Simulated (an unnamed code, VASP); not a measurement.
# P (blue phosphorene, 2 layers, AB stacking): VASP beside the unnamed code, part 2 of 2

Aim: how closely do two programs agree when they are given the same cell, functional and k mesh? Of the first pair: The structure shown is the start of the unnamed-code relaxation below; VASP solves that cell, so the two are compared at the walk's first step.

VASP 6.6.1 and the unnamed code.

So far: Starting point; the unnamed code: relaxation, PBE with D3(BJ); VASP: single point, PBE with D3(BJ), start cell, pair 1.

## 3. VASP: single point, PBE with D3(BJ), start cell, pair 1 (continued)

Level of this step: PBE with D3(BJ); plane waves and PAW (P) (VASP).

Numbers of over 12 decimals in the logs are rounded to 6 here.

Parts of OUTCAR (step 3):

```text
ion  position               nearest neighbor table
   1  0.667  0.333  0.367-   2 2.26   2 2.26   2 2.26
   2  0.333  0.667  0.424-   1 2.26   1 2.26   1 2.26
   3  0.000  0.000  0.576-   4 2.26   4 2.26   4 2.26
   4  0.667  0.333  0.633-   3 2.26   3 2.26   3 2.26

  LATTYP: Found a hexagonal cell.
 ALAT       =     3.2800000000
 C/A-ratio  =     6.6402439024

 Subroutine GETGRP returns: Found 12 space group operations
 (whereof  6 operations were pure point group operations)

The static configuration has the point symmetry C_3v.
 The point group associated with its full space group is D_3d.

 Found     19 irreducible k-points:

   k-points           NKPTS =     19   k-points in BZ     NKDIM =     19   number of bands    NBANDS=     16

   dimension x,y,z NGX =    24 NGY =   24 NGZ =  144
   dimension x,y,z NGXF=    48 NGYF=   48 NGZF=  288

   ENCUT  =  400.0 eV  29.40 Ry    5.42 a.u.   5.35  5.35 35.52*2*pi/ulx,y,z

   NELECT =      20.0000    total number of electrons

 k-points in reciprocal lattice and weights: Automatic mesh
   0.00000000  0.00000000  0.00000000       0.007
   0.08333333 -0.00000000  0.00000000       0.042
   0.16666667 -0.00000000  0.00000000       0.042
   0.25000000 -0.00000000  0.00000000       0.042
   0.33333333 -0.00000000  0.00000000       0.042
   0.41666667 -0.00000000  0.00000000       0.042
   0.50000000 -0.00000000  0.00000000       0.021
   0.08333333  0.08333333  0.00000000       0.042
   0.16666667  0.08333333  0.00000000       0.083
[...]
0.33333333  0.25000000  0.00000000       0.083
   0.33333333  0.33333333  0.00000000       0.014

 dipolmoment           0.000000      0.000000      0.000000 electrons x Angstroem

 average (electrostatic) potential at core
       1 -89.9600       2 -89.9585       3 -89.9585       4 -89.9600

 E-fermi :  -0.6959

 k-point     1 :       0.0000    0.0000    0.0000
  band No.  band energies     occupation
    ...
      6      -2.0147      2.00000
      7      -2.0147      2.00000
      8      -2.0104      2.00000
      9      -2.0104      2.00000
     10      -1.4105      2.00000
     11       1.8897      0.00000
     12       1.9594      0.00000
     13       1.9594      0.00000
     14       1.9881      0.00000
     15       2.0652      0.00000
    ...

 k-point     2 :       0.0833   -0.0000    0.0000
  band No.  band energies     occupation
    ...
      6      -2.8900      2.00000
      7      -2.8137      2.00000
      8      -2.2733      2.00000
      9      -2.2479      2.00000
     10      -1.3633      2.00000
     11       1.6523      0.00000
     12       1.7550      0.00000
     13       2.2712      0.00000
     14       2.3839      0.00000
     15       2.7496      0.00000
    ...

 k-point     3 :       0.1667   -0.0000    0.0000
  band No.  band energies     occupation
    ...
      6      -4.4363      2.00000
      7      -2.8158      2.00000
      8      -2.7769      2.00000
      9      -2.6773      2.00000
     10      -1.3061      1.99999
     11       1.0227      0.00000
     12       1.0739      0.00000
     13       2.8845      0.00000
     14       3.0362      0.00000
     15       3.6955      0.00000
    ...

 Edisp (eV)   -1.05279

  Total      -0.85141    -0.85141    -0.32280     0.00000     0.00000     0.00000
  in kB      -6.72223    -6.72223    -2.54865     0.00000     0.00000     0.00000
  external pressure =       -5.33 kB  Pullay stress =        0.00 kB

  energy-cutoff  :      400.00
  volume of cell :      202.93
      direct lattice vectors                 reciprocal lattice vectors
     3.280000000  0.000000000  0.000000000     0.304878049  0.176021444  0.000000000
    -1.640000000  2.840563000  0.000000000     0.000000000  0.352042887  0.000000000
     0.000000000  0.000000000 21.780000000     0.000000000  0.000000000  0.045913682

 POSITION                                       TOTAL-FORCE (eV/Angst)
 -----------------------------------------------------------------------------------
      1.64000      0.94685      8.00000        -0.000000     -0.000000      0.123021
      0.00000      1.89371      9.24000        -0.000000      0.000000     -0.121538
      0.00000      0.00000     12.54000        -0.000000      0.000000      0.121538
      1.64000      0.94685     13.78000         0.000000     -0.000000     -0.123021
 -----------------------------------------------------------------------------------
    total drift:                                0.000000      0.000074      0.000041

  FREE ENERGIE OF THE ION-ELECTRON SYSTEM (eV)
  ---------------------------------------------------
  free  energy   TOTEN  =       -22.4577608336 eV

  energy  without entropy=      -22.4577586100  energy(sigma->0) =      -22.45775972

 vacuum level on the upper side and lower side of the slab         4.278         4.278

 total charge
# of ion       s       p       d       tot
------------------------------------------
    1        1.096   1.354   0.000   2.451
    2        1.099   1.354   0.000   2.452
    3        1.099   1.354   0.000   2.452
    4        1.096   1.354   0.000   2.451
--------------------------------------------------
tot          4.390   5.416   0.000   9.806

[... 3 further parts left out ...]
```

## 4. Comparison

Known differences besides the potentials themselves: the cutoff is 420 eV in the unnamed code and 400 eV in VASP. Total energies have different zeros and are not compared.

Forces (eV/Å; atoms numbered as in POSCAR):

| atom | unnamed code x, y, z | VASP x, y, z |
| --- | --- | --- |
| P1 | 0.000, 0.000, 0.038 | 0.000, 0.000, 0.123 |
| P2 | 0.000, 0.000, -0.036 | 0.000, 0.000, -0.122 |
| P3 | 0.000, 0.000, 0.036 | 0.000, 0.000, 0.122 |
| P4 | 0.000, 0.000, -0.038 | 0.000, 0.000, -0.123 |

The forces differ by 49 meV/Å r.m.s., where the r.m.s. force is 0.021 eV/Å in the unnamed code and 0.071 eV/Å in VASP: the atoms lie near their places of rest in the unnamed code, so a percentage would say little (all taken over all components). Where the cell holds vacuum, a pressure given here is an average over it and none of the material.

## 5. The unnamed code: relaxation, PBE with D3(BJ)

This run makes the geometry at which the two programs are then compared.

The structure compared here is the end of the unnamed-code relaxation.

This is the run of step 2 again, met here at its other cell.

## 6. VASP: single point, PBE with D3(BJ), cell relaxed in part, pair 2

The same cell, functional, mesh and smearing now go to VASP, with its own data sets.

Contents of INCAR:

```
SYSTEM = P
PREC = Accurate
ENCUT = 500
EDIFF = 1E-06
NELM = 120
ISMEAR = -1
SIGMA = 0.05
LREAL = .FALSE.
ALGO = Normal
GGA = PE
IVDW = 12
NBANDS = 16
LORBIT = 11
LWAVE = .FALSE.
LCHARG = .FALSE.
ISIF = 2
LDIPOL = .TRUE.
IDIPOL = 3
DIPOL = 0.5 0.5 0.5
LVHAR = .TRUE.
LASPH = .TRUE.
GGA_COMPAT = .FALSE.
EFERMI = MIDGAP
NELMDL = -8
```

Contents of POSCAR:

```
P
1.0
    3.2575714170      0.0000000000      0.0000000000
   -1.6287857085      2.8211396017      0.0000000000
    0.0000000000      0.0000000000     21.7800000000
P
4
Direct
    0.6666666667      0.3333333333      0.3664391823
    0.3333333333      0.6666666667      0.4235075879
    0.0000000000      0.0000000000      0.5764924135
    0.6666666667      0.3333333333      0.6335608163
```

Contents of KPOINTS:

```
Automatic mesh
0
Gamma
12 12 1
0 0 0
```

PAW data sets: P (PBE family, release 64).

Started as:

```console
$ mpirun -np 1 vasp_std
```

What it wrote:

```text
[... set-up lines as in an earlier step ...]
 entering main loop
       N       E                     dE             d eps       ncg     rms          rms(c)
DAV:   1     0.115194501866E+03    0.11519E+03   -0.69480E+03   608   0.908E+02
DAV:   2    -0.105363613370E+02   -0.12573E+03   -0.11961E+03   840   0.165E+02
DAV:   3    -0.213700258791E+02   -0.10834E+02   -0.10782E+02   848   0.566E+01
DAV:   4    -0.215894532101E+02   -0.21943E+00   -0.21915E+00   880   0.945E+00
[...]
DAV:  17    -0.214020251289E+02   -0.87474E-05   -0.86615E-07   672   0.474E-03    0.357E-03
DAV:  18    -0.214020405208E+02   -0.15392E-04   -0.42066E-06   568   0.685E-03    0.862E-03
DAV:  19    -0.214020411073E+02   -0.58645E-06   -0.34486E-07   632   0.263E-03
   1 F= -.22464482E+02 E0= -.22464481E+02  d E =-.106455E-05
```

OUTCAR, selected parts (step 6):

```text
 Edisp (eV)   -1.06244

  Total      -0.19166    -0.19166    -0.24357    -0.00000     0.00000     0.00000
  in kB      -1.53414    -1.53414    -1.94966    -0.00000     0.00000     0.00000
  external pressure =       -1.67 kB  Pullay stress =        0.00 kB

 POSITION                                       TOTAL-FORCE (eV/Angst)
 -----------------------------------------------------------------------------------
      1.62879      0.94038      7.98105        -0.000000     -0.000000      0.090625
     -0.00000      1.88076      9.22400         0.000000      0.000000     -0.091995
      0.00000      0.00000     12.55600        -0.000000     -0.000000      0.091995
      1.62879      0.94038     13.79895         0.000000      0.000000     -0.090625
 -----------------------------------------------------------------------------------
    total drift:                               -0.000000      0.000000      0.000031

  FREE ENERGIE OF THE ION-ELECTRON SYSTEM (eV)
  ---------------------------------------------------
  free  energy   TOTEN  =       -22.4644816673 eV

  energy  without entropy=      -22.4644806028  energy(sigma->0) =      -22.46448114

[... 1 part as in an earlier step ...]

[... 2 further parts left out ...]
[key lines of the parts left out:]
E-fermi :  -0.6580
```

## 7. Comparison

What differs besides the data sets and the points named for the pairs above, as far as they apply: the cutoff is 420 eV in the unnamed code and 500 eV in VASP; the unnamed code's pressure holds a Pulay correction, VASP's none. Total energies have different zeros and are not compared.

Both answers:

| quantity | unnamed code | VASP | difference |
| --- | --- | --- | --- |
| pressure (GPa) | -0.02 | -0.17 | +0.15 |
| gap on the k mesh (eV) | 1.208 | 1.250 | -0.041 |

Forces (eV/Å; atoms numbered as in POSCAR):

| atom | unnamed code x, y, z | VASP x, y, z |
| --- | --- | --- |
| P1 | 0.000, 0.000, 0.001 | 0.000, 0.000, 0.091 |
| P2 | 0.000, 0.000, -0.001 | 0.000, 0.000, -0.092 |
| P3 | 0.000, 0.000, 0.001 | 0.000, 0.000, 0.092 |
| P4 | 0.000, 0.000, -0.001 | 0.000, 0.000, -0.091 |

The forces differ by 52 meV/Å r.m.s., where the r.m.s. force is 0.001 eV/Å in the unnamed code and 0.053 eV/Å in VASP: the atoms lie near their places of rest in the unnamed code, so a percentage would say little (all taken over all components). A gap on the mesh is an upper bound, since the band edges may lie between its points. Where the cell holds vacuum, a pressure given here is an average over it and none of the material.

## 8. Summary of results

| Quantity | Value |
| --- | --- |
| r.m.s. force difference (single point, PBE with D3(BJ), start cell, pair 1) | 49 meV/Å |
| r.m.s. force difference (single point, PBE with D3(BJ), cell relaxed in part, pair 2) | 52 meV/Å |
| difference in gap on the k mesh (single point, PBE with D3(BJ), cell relaxed in part, pair 2) | -0.041 eV |

**Reading.** The r.m.s. force difference is 52 meV/Å (single point, PBE with D3(BJ), cell relaxed in part, pair 2), beyond the 12 meV/Å picked in this series as the mark of a large difference. What causes the difference of the single point, PBE with D3(BJ), start cell, pair 1 pair stays open here. What causes the difference of the single point, PBE with D3(BJ), cell relaxed in part, pair 2 pair stays open here. Such differences can come from data sets, numerical settings and the points named under the comparisons, not from the functional's error against experiment.

[Lines on the potential files, build, host, timing and source positions are cut from VASP's logs without a mark.]

[Logs are printed without paths, hosts, clocks, repeated set-up lines and the standing remarks that a program may print on its own settings, such as how far it seeks lower states.]

[Hosts, paths, dates, database ids (printed as entryN), source tags and the programs' standing remarks are cut or masked in the printed files.]

[VASP runs that did not converge can be left out without a line of their own.]
